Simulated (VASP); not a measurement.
Bulk InAs (zinc blende) strained as in a (110) film, without vacuum: the strain is along the in-plane [001] axis, the other in-plane axis is held at its unstrained length, and the normal axis and ions are relaxed with LDA. Gaps from mBJ in VASP (PAW), over mesh and path in the film cell's folded zone.

Unless said otherwise, spin-orbit coupling is left out, though it shifts the bands of the heavy elements here.

| strain (%) | gap (eV) |
|---|---|
| -1 | 0.738 |
| +1 | 0.703 |

Task: Take the line through the two rows and predict the gap at +2 %.

Result: The slope is -0.018 eV per cent, which gives 0.703 + (-0.018)(+1) = 0.69 eV. The run gave 0.63 eV, clearly below the line, so the dependence isn't linear over this range; the two rows lie on either side of zero strain, where the degenerate top of the valence band splits and a different band comes out on top for each sign of strain. The gap has a kink there, which a line through both rows misses.

The compound is InAs in the zinc blende structure.
